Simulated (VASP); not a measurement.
Calculation: PBEsol GGA, VASP's PBE PAW potentials (set 64) (plane waves; VASP). For the alloy's cell: Numerical set-up: 520 eV cut-off, 8×8×8 Γ-centred mesh, tetrahedra with Blöchl corrections, potentials Zr_sv C Nb_sv.

```json
[
 {"end member": "NbC (rock salt)", "E (eV/atom)": "-10.9286", "V (Å³/atom)": "11.00", "gap (eV)": "0.00"},
 {"end member": "ZrC (rock salt)", "E (eV/atom)": "-10.2863", "V (Å³/atom)": "12.75", "gap (eV)": "0.00"}
]
```

An ordered cell with a fraction 0.25 of the second end member relaxes to

```yaml
crystal:
  lattice:
    - [4.49894, 0.00000, 0.00000]
    - [0.00000, 4.49894, 0.00000]
    - [0.00000, 0.00000, 4.49894]
  atoms:
    - { symbol: Zr, position: [0.00000, 0.00000, 0.00000] }
    - { symbol: C, position: [0.50000, 0.50000, 0.50000] }
    - { symbol: C, position: [0.00000, 0.00000, 0.50000] }
    - { symbol: C, position: [0.00000, 0.50000, 0.00000] }
    - { symbol: C, position: [0.50000, 0.00000, 0.00000] }
    - { symbol: Nb, position: [0.50000, 0.50000, 0.00000] }
    - { symbol: Nb, position: [0.50000, 0.00000, 0.50000] }
    - { symbol: Nb, position: [0.00000, 0.50000, 0.50000] }
```

Problem. Estimate the mixing energy, the deviation from a linear volume and the gap.

Solution. Its energy is -10.7631 eV/atom, so the mixing energy is 5 meV/atom. The volume of 11.38 Å³/atom lies -0.5 % from the linear mean. The cell is without a gap at this level.
